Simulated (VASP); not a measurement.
Level of theory: PBE GGA with D3 dispersion (Becke-Johnson damping), VASP's PBE PAW potentials (set 64) (plane waves; VASP).

A VASP calculation is set up with these files.

### POSCAR
```
TlCl
1
    3.9164299914     0.0000000000     0.0000000000
    0.0000000000     3.9164299914     0.0000000000
    0.0000000000    -0.0000000000     3.9164299914
Tl Cl
1 1
Direct
  0.0000000000   1.0000000000   1.0000000000
  0.5000000000   0.5000000000   0.5000000000
```

**INCAR**
```
# general
SYSTEM =TlCl
PREC   =Accurate
ENCUT  =520
LREAL  =.FALSE.
LASPH  =.TRUE.

# electronic loop
EDIFF  =1E-6
NELM   =100
ALGO   =Normal
LMAXMIX=4

# smearing
ISMEAR =0
SIGMA  =0.05

# functional
GGA    =PE
IVDW   =12

# ions
IBRION =2
NSW    =60
ISIF   =3
EDIFFG =-0.01

# output
LWAVE  =.FALSE.
LCHARG =.FALSE.
```

### KPOINTS
```
Automatic
0
G
 6 6 6
0 0 0
```

POTCAR, in this order: Tl_d Cl (PBE.64 set). Program: vasp_std.

Unless said otherwise, spin-orbit coupling is left out, though it shifts the bands of the heavy elements here.

### Question
Estimate the energy per atom (σ→0), dispersion energy, band gap (on the k-mesh).

### Answer

The energy per atom (σ→0) is -3.275 eV/atom. The dispersion energy is -12.34 kcal/mol and the band gap (on the k-mesh) comes out as 2.23 eV.

OSZICAR:
```
...
DAV:   6    -0.604886212830E+01    0.43027E+00   -0.84949E-01   632   0.527E+00    0.196E+00
DAV:   7    -0.601624904852E+01    0.32613E-01   -0.17393E-01   584   0.209E+00    0.123E+00
DAV:   8    -0.601504179243E+01    0.12073E-02   -0.25992E-02   608   0.121E+00    0.212E-01
DAV:   9    -0.601453621426E+01    0.50558E-03   -0.29229E-03   676   0.293E-01    0.114E-01
DAV:  10    -0.601479504181E+01   -0.25883E-03   -0.59521E-04   584   0.143E-01    0.365E-02
DAV:  11    -0.601479042770E+01    0.46141E-05   -0.23480E-05   682   0.365E-02    0.110E-02
DAV:  12    -0.601479099660E+01   -0.56890E-06   -0.35360E-06   564   0.145E-02
   1 F= -.65498019E+01 E0= -.65498019E+01  d E =-.654980E+01
```

The compound is TlCl in the CsCl type structure. It was relaxed first, which changed the volume by +6 %. The start is the result of an earlier pass.
